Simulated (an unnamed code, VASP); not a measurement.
## HfSeS (1T-HfSSe, 1 layer) in two plane-wave programs

One calculation is typed for both programs; each brings its own data sets. How far apart do they land? Of the first pair: The structure shown is the start of the unnamed-code relaxation below; VASP solves that cell, so the two are compared at the walk's first step.

Method: plane waves, with VASP 6.6.1 beside it; PBE, in the unnamed code.

### Step 1. Starting point

The cell holds 3 atoms: 1 Se, 1 Hf and 1 S. Its edges and angles: a = 3.700 Å, b = 3.700 Å, c = 18.362 Å, α = 90.0°, β = 90.0°, γ = 120.0°. Vacuum lies along c.

### Step 2. The unnamed code: relaxation, PBE

The unnamed code runs on its default PAW (the set named soft_2) files.

The two programs are compared at the cell with which this relaxation starts, whose forces are those of its first step.

input.yaml

```yaml
crystal:
  lattice:
    - [3.7, 0.0, 0.0]
    - [-1.85, 3.204293994, 0.0]
    - [0.0, 0.0, 18.3621215752]
  atoms:
    - { symbol: Se, position: [0.6666666667, 0.3333333333, 0.408449534] }
    - { symbol: Hf, position: [0.0, 0.0, 0.5066088195] }
    - { symbol: S, position: [0.3333333333, 0.6666666667, 0.591550466] }
kpoints:
  mp_grid: { grid: [12, 12, 1] }
hamiltonian:
  xc: pbe
scf:
  occupations: { method: fermi_dirac, width: 0.05 }
  convergence: { dr2_threshold: 1.0e-08 }
efield:
  axis: 3
  dipole_correction: true
  ramp_position: 0.97
  ramp_width: 0.04
relax:
  f_tol: 0.01
  cell: { fix: [c, alpha, beta] }
output:
  write_potential: true
  write_density: true
  volumetric_format: npy
```

Launch:

```sh
> dft run input.yaml --threads 2 --pin off --max-ram 4096MiB --backend cpu --events-out ev --progress --plain --runs-dir out
```

Numbers of over 12 decimals in the logs are rounded to 6 here.

The program printed:

```text
Warning: relax.cell: scf.convergence.dr2_threshold = 1e-8 eV is looser than the 3e-10 eV advised for a relaxation that steers and ends on the stress (1e-10 eV for each atom of the cell: 3). What an SCF threshold leaves in a stress goes as its square root, and in the free energy as the threshold itself, and one threshold admits the most on a small cell: [figures from the program's tests cut] Set scf.convergence.dr2_threshold to 3e-10 eV or tighter. The threshold is an SCF's pass mark: one that does not reach it within its budget of iterations ends unconverged, or closes short of it on a stop that the run arms, and scf.convergence.dr2_threshold's page says what that costs each kind of run
Engine: dft, aarch64-unknown-linux-gnu
Pseudopotentials: kind: paw
Pseudopotential: Se, paw, valence charge 16, recommended cutoff 420 eV (normal), Se.paw
Pseudopotential: Hf, paw, valence charge 26, recommended cutoff 420 eV (normal), Hf.paw
Pseudopotential: S, paw, valence charge 6, recommended cutoff 420 eV (normal), S.paw
Functional definition: PBE
  parameter kappa = 0.804
  parameter beta = 0.066725
  exchange = pbe_x(kappa = kappa, mu = beta*pi^2/3)
  correlation = pbe_c(beta = beta)
Crystal: 3 atoms, lattice volume = 217.699 Å³
Basis set: ecut = 420 eV, 4249 PW (Γ), exchange–correlation on 50×50×250 points (8 copies of the dense FFT grid, shifted against one another)
Bands: 29, of which v1, the nominal top of the filled ones, is band 24 counted from 1 (23 counted from 0)
Symmetry: 6 space group operations
Space group: P3m1 (ITA 156), of the structure as read, at distance tolerance 6.0e-5 Å
k-points: 19 of 144 (time reversal used)
Non-local potential: Se, projectors of the file, l = 0: 2, l = 1: 2, l = 2: 3, l = 3: 1
Non-local potential: Hf, projectors of the file, l = 0: 3, l = 1: 2, l = 2: 2, l = 3: 3
Non-local potential: S, projectors of the file, l = 0: 2, l = 1: 2, l = 2: 2
PAW form: soft (Blöchl's): semilocal exchange-correlation on the pseudo side does not see the compensation charge
PAW one-centre angular grid: Se, 590 points (default); XC on 64 Gauss nodes
PAW one-centre angular grid: Hf, 590 points (default); XC on 64 Gauss nodes
PAW one-centre angular grid: S, 110 points (default); XC on 64 Gauss nodes
Initial density: superposition of atomic densities (neutral atoms: chi_scale 0, normalization atom), corrected by the library's trained network
Initial wavefunctions: pseudopotential atomic-orbital guess
Functional: x = pbe(κ = 0.804, μ = 0.219515), c = pbe(β = 0.066725)
SCF iter   1: F=—  HF=-22096.583761 eV  |F-HF|=—  |Δ(HF+E_count)|=         —  Δρ=1.59e-3  dr2=4.71e-2  ethr=1.77e-3  p=-0.028 e·Å  D=-2.30e-2 V/Å  ΔV_dip=0.42 eV  dr2_dipole=1.44e-2  V_vac-E_F(+/−)=5.55/5.13 eV  ⟨swp⟩=7.6  Hψ=2424  notcnv=0
efield: sawtooth ramp at fractional position 0.9700 (set: `efield.ramp_position`, or a place that a band, a saddle search or an elastic batch's reference lends), width 0.0400; the density the first Hamiltonian is built on has a dipole p = -0.028 e·Å; the dipole correction subtracts the counter field D = -2.30e-2 V/Å, which shifts the + side's vacuum level by +0.42 eV against the − side's; the planar-averaged density in the ramp window peaks in size at 4.5e-5 e/Å³
preconditioner: auto → Resta (q_TF=auto, 2.121 Å⁻¹)  ε∞=2.4  [insulator: Δε(μ)=0.400 eV  Ē_g=11.758 eV  σ=0.050 eV  W_gap=0.96  n_scr=42 (ndim 8)  ℏωp=13.8 eV  f_vac=0.648  D(μ)=0.03/eV (n_scr^D=0)  ε∞_Penn≈2.4  vacuum switching on, ρ_ref=1.0e-2 e/Å³]
SCF iter   2: F=—  HF=-22096.588730 eV  |F-HF|=—  |Δ(HF+E_count)|=   4.97e-3  Δρ=2.38e-3  dr2=8.75e-2  ethr=9.81e-5  p=0.013 e·Å  D=1.10e-2 V/Å  ΔV_dip=-0.20 eV  dr2_dipole=2.68e-2  V_vac-E_F(+/−)=5.29/5.49 eV  ⟨swp⟩=3.1  Hψ=971  notcnv=0  defer=3
SCF iter   3: F=—  HF=-22096.578059 eV  |F-HF|=—  |Δ(HF+E_count)|=   1.07e-2  Δρ=4.35e-4  dr2=4.75e-4  ethr=9.81e-5  p=-0.010 e·Å  D=-8.72e-3 V/Å  ΔV_dip=0.16 eV  dr2_dipole=4.68e-5  V_vac-E_F(+/−)=5.48/5.32 eV  ⟨swp⟩=2.4  Hψ=724  notcnv=0  defer=3
SCF iter   4: F=—  HF=-22096.578533 eV  |F-HF|=—  |Δ(HF+E_count)|=   4.73e-4  Δρ=1.44e-4  dr2=8.00e-5  ethr=9.89e-7  p=-0.009 e·Å  D=-7.48e-3 V/Å  ΔV_dip=0.14 eV  dr2_dipole=2.87e-8  V_vac-E_F(+/−)=5.49/5.36 eV  ⟨swp⟩=2.3  Hψ=915  notcnv=0  defer=3
SCF iter   5: F=—  HF=-22096.578584 eV  |F-HF|=—  |Δ(HF+E_count)|=   5.11e-5  Δρ=6.19e-5  dr2=2.26e-5  ethr=1.67e-7  p=-0.009 e·Å  D=-7.13e-3 V/Å  ΔV_dip=0.13 eV  dr2_dipole=2.34e-7  V_vac-E_F(+/−)=5.49/5.36 eV  ⟨swp⟩=2.2  Hψ=868  notcnv=0  defer=3
[...]
SCF iter   5: F=-22096.870199 eV  HF=-22096.870199 eV  |F-HF|=8.11e-10  |Δ(HF+E_count)|=   2.52e-9  Δρ=7.67e-7  dr2=1.12e-9  ethr=2.08e-11  p=0.002 e·Å  D=1.27e-3 V/Å  ΔV_dip=-0.02 eV  dr2_dipole=3.26e-11  V_vac-E_F(+/−)=5.40/5.42 eV  ⟨swp⟩=9.0  Hψ=3632  notcnv=0
SCF 5 converged in 5 iterations: F = -22096.870199 eV  dr2 = 1.12e-9
relax step   5: F+E_penalty+E_count = -22096.87019888 eV  Δ(F+E_penalty+E_count) = -3.526e-6 eV  max|allowed force component| = 1.829e-3 eV/Å  Δτ_max = 0.0006 Å  P = +0.001 GPa  Ω = 218.994 Å³  energy of the carried Pulay correction = -5.165e-5 eV  fix = [c, alpha, beta]  reactions: c -0.001 GPa  (5 SCF iters, accepted)
Initial wavefunctions: pseudopotential atomic-orbital guess (no wavefunctions were taken with the density)
iter 1 solved again at ethr=1.50e-7 eV; its pass at ethr=3.10e-3 eV (dr2=7.19e-5 eV) is discarded
SCF iter   1: F=—  HF=-22096.867927 eV  |F-HF|=—  |Δ(HF+E_count)|=         —  Δρ=1.11e-4  dr2=5.65e-7  ethr=1.50e-7  p=0.002 e·Å  D=1.27e-3 V/Å  ΔV_dip=-0.02 eV  dr2_dipole=1.00e-10  V_vac-E_F(+/−)=5.40/5.42 eV  ⟨swp⟩=4.1  Hψ=4223  notcnv=0
efield: sawtooth ramp at fractional position 0.9700 (set: `efield.ramp_position`, or a place that a band, a saddle search or an elastic batch's reference lends), width 0.0400; the density the first Hamiltonian is built on has a dipole p = 0.002 e·Å; the dipole correction subtracts the counter field D = 1.27e-3 V/Å, which shifts the + side's vacuum level by -0.02 eV against the − side's; the planar-averaged density in the ramp window peaks in size at 7.8e-6 e/Å³
SCF iter   2: F=—  HF=-22096.869400 eV  |F-HF|=—  |Δ(HF+E_count)|=   1.47e-3  Δρ=5.55e-5  dr2=1.58e-7  ethr=1.18e-9  p=0.002 e·Å  D=1.28e-3 V/Å  ΔV_dip=-0.02 eV  dr2_dipole=7.30e-11  V_vac-E_F(+/−)=5.40/5.42 eV  ⟨swp⟩=3.2  Hψ=1152  notcnv=0
SCF iter   3: F=—  HF=-22096.870175 eV  |F-HF|=—  |Δ(HF+E_count)|=   7.75e-4  Δρ=1.16e-5  dr2=5.82e-8  ethr=3.29e-10  p=0.002 e·Å  D=1.27e-3 V/Å  ΔV_dip=-0.02 eV  dr2_dipole=6.41e-11  V_vac-E_F(+/−)=5.40/5.42 eV  ⟨swp⟩=3.2  Hψ=1109  notcnv=0
SCF iter   4: F=-22096.870259 eV  HF=-22096.870256 eV  |F-HF|=2.94e-6  |Δ(HF+E_count)|=   8.11e-5  Δρ=1.24e-6  dr2=1.31e-9  ethr=2.08e-11  p=0.002 e·Å  D=1.27e-3 V/Å  ΔV_dip=-0.02 eV  dr2_dipole=8.32e-11  V_vac-E_F(+/−)=5.40/5.42 eV  ⟨swp⟩=9.9  Hψ=4327  notcnv=0
SCF 6 converged in 4 iterations: F = -22096.870259 eV  dr2 = 1.31e-9
relax step   6: F+E_penalty+E_count = -22096.87025900 eV  Δ(F+E_penalty+E_count) = -6.012e-5 eV  max|allowed force component| = 1.822e-3 eV/Å  Δτ_max = 0.0000 Å  P = +0.002 GPa  Ω = 218.994 Å³  fix = [c, alpha, beta]  reactions: c +0.000 GPa  stress off target by 2.81e-3 GPa on what of the cell is left free  SCF on the basis re-selected at this cell (its energy is not comparable with the rows above)  (4 SCF iters)
basis re-selected at this cell: Δ(F+E_penalty+E_count) = -6.012e-5 eV, ΔP = +0.001 GPa vs the last step (what re-selecting the basis moved, of the pressure what is left beyond the Pulay correction that the steps carried, after the strain that the cell walked since its last selection, with what the two solves' SCF thresholds leave and, on support functions, any second-order correction that the steps lacked; it is no m [...]
WARN: The input density's exchange-correlation potential varies sharply where the density is thin. Do not read a vacuum level from v_tot or v_xc, or from such a field of the output density. On a cell that repeats whose density bears no net charge and no dipole along the vacuum's axis use v_es (v_loc + v_h of the components); under efield.dipole_correction with no amplitude use v_es + v_field, which holds any external [...]
SCF converged after 4 iterations
Free energy (F): -22096.870259 eV
Harris-Foulkes:  -22096.870256 eV  (|F-HF|=2.94e-6)
Internal energy: -22096.870248 eV  (E = F + TS)
E sigma→0 (E₀):  -22096.870254 eV
Entropy (-TS):   -0.000011 eV (-0.004 meV/atom)
Fermi energy:    -0.287388 eV
Dipole field:    D = 0.001262 V/Å  (p = 0.001527 e·Å, saw-weighted, corrected)
Work function:   Φ+ = 5.3969 eV   Φ− = 5.4201 eV
Levels:          The Fermi level and band energies are counted from a zero that moves with the ramp; work functions are not
--- Per-component energies (eV) ---
  E_band       = -1061.879439
  E_kinetic    = 645.014657
  E_local      = -41901.398580  (includes V_loc(G=0)·N_el)
  E_nonlocal   = -1811.822272
  E_hartree    = 20408.406465
  E_xc         = -500.752484
  E_vxc        = -450.918023  (∫ρ·V_xc dr)
  E_paw        = -9437.686218  (= ΣΔE_a)
  E_vpaw       = 1640.423465  (= ΣTr[D̂ρ^β])
  E_aug_tail   = -0.000586  (compensation charges beyond the density's cutoff)
  E_efield     = 0.000001  (sawtooth field / dipole correction)
  E_vefield    = 0.003981  (∫n·V_field dr)
  E_ewald      = 10501.368769
  E_smearing   = -0.000011  (= −TS)
  E_closure    = -0.000000  (closes the sum)
  Σ components = -22096.870259   (vs F -22096.870259, Δ=0.00e0)
--- Forces (eV/Å), atoms counted from 1 ---
  atom   1  Se     0.00000000     0.00000000    -0.00105104
  atom   2  Hf    -0.00000000    -0.00000000     0.00182192
  atom   3  S     -0.00000000    -0.00000000    -0.00077015
  max |Σ_I F_I| component: 7.23e-7 eV/Å
--- Stress (GPa, compression-positive) ---
        0.002810       0.000000       0.000000
        0.000000       0.002810       0.000000
        0.000000       0.000000       0.000493
  P = ⅓ Tr σ = 0.0020 GPa (0.020 kbar)
--- Band table (eV; the first three rows and the last of 19) ---
  k-point 0: bands = [... 20 lower, -3.5175, -1.8521, -0.6797, -0.6797, 0.9465, 0.9465, 1.5635, 3.8691, ... 1 higher]
  k-point 1: bands = [... 20 lower, -3.4843, -1.7072, -1.2335, -0.8992, 0.9746, 1.2082, 1.7599, 3.9692, ... 1 higher]
  k-point 2: bands = [... 20 lower, -3.4056, -2.3110, -1.4524, -1.2897, 0.8073, 1.7068, 2.1180, 3.6139, ... 1 higher]
  k-point 18: bands = [... 20 lower, -4.1599, -2.8903, -2.7911, -2.6972, 1.6483, 2.2354, 2.5127, 4.4892, ... 1 higher]
--- Relaxed structure (5 steps of the walk, 5 accepted, 1 SCFs on fresh bases) ---
  F+E_penalty+E_count = -22096.87025900 eV   max|allowed force component| = 1.822e-3 eV/Å   (the final SCF, on the basis selected at the relaxed cell)
  cell:  # Å, volume = 218.9944 Å³
    - [3.710989, 8.133785522364241e-19, 0]
    - [-1.855495, 3.213811, 0]
    - [0, 0, 18.3621215752]
  atoms:
    - { symbol: Se, position: [0.666667, 0.333333, 0.417863] }
    - { symbol: Hf, position: [0, 0, 0.506499] }
    - { symbol: S, position: [0.333333, 0.666667, 0.582246] }
```

Elapsed: 24 s, on 2 threads of Arm Neoverse V2, shared host; peak memory 0.49 GiB.

### Step 3. VASP: single point, PBE, start cell, pair 1

The same cell, functional, mesh and smearing now go to VASP, with its own data sets.

Lines of VASP's logs that name or quote its potential files are left out.

INCAR

```
SYSTEM = HfSeS
PREC = Accurate
ENCUT = 400
EDIFF = 1E-06
NELM = 120
ISMEAR = -1
SIGMA = 0.05
LREAL = .FALSE.
ALGO = Normal
GGA = PE
NBANDS = 17
LASPH = .TRUE.
LORBIT = 11
LWAVE = .FALSE.
LCHARG = .FALSE.
ISIF = 2
LDIPOL = .TRUE.
IDIPOL = 3
DIPOL = 0.5 0.5 0.502
LVHAR = .TRUE.
GGA_COMPAT = .FALSE.
EFERMI = MIDGAP
NELMDL = -8
```

POSCAR

```
HfSeS
1.0
    3.7000000000      0.0000000000      0.0000000000
   -1.8500000000      3.2042940000      0.0000000000
    0.0000000000      0.0000000000     18.3621220000
Se Hf S
1 1 1
Direct
    0.6666666667      0.3333333333      0.4084495245
    0.0000000000      0.0000000000      0.5066088222
    0.3333333333      0.6666666667      0.5915504755
```

KPOINTS

```
Automatic mesh
0
Gamma
12 12 1
0 0 0
```

The projector-augmented-wave data sets are Se, Hf_pv and S (PBE family, release 64).

Launch:

```sh
> mpirun -np 1 vasp_std
```

The program printed:

```text
[banner, memory and clock lines left out]
running    1 mpi-ranks, on    1 nodes
 distrk:  each k-point on    1 cores,    1 groups
 distr:  one band on    1 cores,    1 groups

 POSCAR found type information on POSCAR SeHfS
 POSCAR found :  3 types and       3 ions
 LDA part: xc-table for (Slater+PW92), standard interpolation
 POSCAR, INCAR and KPOINTS ok, starting setup
 FFT: planning ... GRIDC
 FFT: planning ... GRID_SOFT
 FFT: planning ... GRID
 WAVECAR not read
 entering main loop
       N       E                     dE             d eps       ncg     rms          rms(c)
DAV:   1     0.840800537927E+02    0.84080E+02   -0.87885E+03   798   0.797E+02
DAV:   2    -0.147834101178E+02   -0.98863E+02   -0.96701E+02   842   0.167E+02
DAV:   3    -0.233701812394E+02   -0.85868E+01   -0.85500E+01   960   0.478E+01
DAV:   4    -0.235034309238E+02   -0.13325E+00   -0.13298E+00   938   0.699E+00
DAV:   5    -0.235069336293E+02   -0.35027E-02   -0.34982E-02   946   0.105E+00
DAV:   6    -0.235070717084E+02   -0.13808E-03   -0.13801E-03   940   0.210E-01
DAV:   7    -0.235070785511E+02   -0.68427E-05   -0.68423E-05   971   0.439E-02
DAV:   8    -0.235070788661E+02   -0.31496E-06   -0.31486E-06   892   0.926E-03    0.389E+01
DAV:   9    -0.217554942792E+02    0.17516E+01   -0.57388E+00   727   0.107E+01    0.316E+01
DAV:  10    -0.217644890942E+02   -0.89948E-02   -0.24301E+00   874   0.861E+00    0.884E+00
DAV:  11    -0.216443680133E+02    0.12012E+00   -0.54857E-01   878   0.416E+00    0.205E+00
DAV:  12    -0.216389840347E+02    0.53840E-02   -0.82995E-02   789   0.153E+00    0.459E-01
DAV:  13    -0.216390968145E+02   -0.11278E-03   -0.65756E-03   902   0.459E-01    0.268E-01
DAV:  14    -0.216389245294E+02    0.17229E-03   -0.18771E-04   907   0.829E-02    0.206E-01
[...]
DAV:  20    -0.216389112817E+02   -0.26786E-04   -0.29379E-06   851   0.632E-03    0.647E-03
DAV:  21    -0.216389351933E+02   -0.23912E-04   -0.14225E-06   784   0.454E-03    0.345E-03
DAV:  22    -0.216389544752E+02   -0.19282E-04   -0.88102E-07   707   0.327E-03    0.251E-03
DAV:  23    -0.216389799160E+02   -0.25441E-04   -0.11267E-06   622   0.307E-03    0.133E-03
DAV:  24    -0.216389842050E+02   -0.42890E-05   -0.14123E-07   758   0.122E-03    0.104E-03
DAV:  25    -0.216389875377E+02   -0.33327E-05   -0.10744E-07   655   0.891E-04    0.406E-04
DAV:  26    -0.216389900464E+02   -0.25087E-05   -0.13710E-07   676   0.874E-04    0.233E-04
DAV:  27    -0.216389904862E+02   -0.43986E-06   -0.15543E-08   674   0.351E-04
   1 F= -.21638990E+02 E0= -.21638666E+02  d E =-.649816E-03
```

(Part 1 of 2 ends here.)

[Lines on the potential files, build, host, timing and source positions are cut from VASP's logs without a mark.]

[Logs are printed without paths, hosts, clocks, repeated set-up lines and the standing remarks that a program may print on its own settings, such as how far it seeks lower states.]

[Hosts, paths, dates, database ids (printed as entryN), source tags and the programs' standing remarks are cut or masked in the printed files.]

[VASP runs that did not converge can be left out without a line of their own.]
